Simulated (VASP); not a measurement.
OSZICAR of a VASP run on Hf32O63:

**OSZICAR**
```
       N       E                     dE             d eps       ncg     rms          rms(c)
DAV:   1    -0.116443752342E+04   -0.11644E+04   -0.41650E+01  1304   0.115E+01    0.269E+01
DAV:   2    -0.116439326889E+04    0.44255E-01   -0.17350E+00  1656   0.211E+00    0.218E+01
DAV:   3    -0.116427009449E+04    0.12317E+00   -0.43571E-01  1368   0.935E-01    0.143E+01
DAV:   4    -0.116424628378E+04    0.23811E-01   -0.46705E-02  1360   0.374E-01    0.892E+00
DAV:   5    -0.116423746843E+04    0.88154E-02   -0.12629E-02  1416   0.224E-01    0.545E+00
DAV:   6    -0.116423574997E+04    0.17185E-02   -0.31007E-03  1352   0.109E-01    0.334E+00
DAV:   7    -0.116423538422E+04    0.36575E-03   -0.77834E-04  1528   0.491E-02    0.206E+00
DAV:   8    -0.116423538858E+04   -0.43667E-05   -0.25120E-04  1480   0.301E-02    0.126E+00
DAV:   9    -0.116423544401E+04   -0.55432E-04   -0.45767E-05  1264   0.140E-02    0.770E-01
DAV:  10    -0.116423549014E+04   -0.46128E-04   -0.15809E-05   824   0.916E-03    0.466E-01
DAV:  11    -0.116423552221E+04   -0.32066E-04   -0.73616E-06   752   0.535E-03    0.283E-01
DAV:  12    -0.116423554243E+04   -0.20224E-04   -0.22581E-06   728   0.293E-03    0.173E-01
DAV:  13    -0.116423555491E+04   -0.12479E-04   -0.12391E-06   712   0.222E-03    0.106E-01
DAV:  14    -0.116423556248E+04   -0.75657E-05   -0.50995E-07   704   0.137E-03
   1 F= -.11642356E+04 E0= -.11642356E+04  d E =-.153477E-11  mag=     1.0000
```

**Question.** Which electronic solver shows in the log?

**Answer.** It is blocked Davidson (ALGO = Normal, or the opening steps of other solvers). The INCAR had ALGO = Normal.

**Question.** How was spin treated?

**Answer.** Collinear spin (ISPIN = 2): the summary line carries one mag value, 1.00 μB in the cell.

**Question.** Can the final energy be trusted as converged?

**Answer.** The calculation finished and met its thresholds. It stopped with EDIFF = 1E-5, NELM = 50 (HSE06 screened hybrid, plane waves, VASP's PBE PAW potentials (set 64)).  The cell is charged, with a uniform compensating background. The supercell is sampled at Γ alone, which is coarse: total energies, pressure and levels can be off, energies of defects by several tenths of an eV. The run has a spin-polarised start.

The cell is a supercell with a defect, built from monoclinic HfO2 (P2_1/c), the stable phase at ambient conditions: one oxygen vacancy (vac_O8), charge +1. The cell's shape comes from a PBE relaxation. The total moment is imposed (NUPDOWN), so this need not be the lowest spin state.
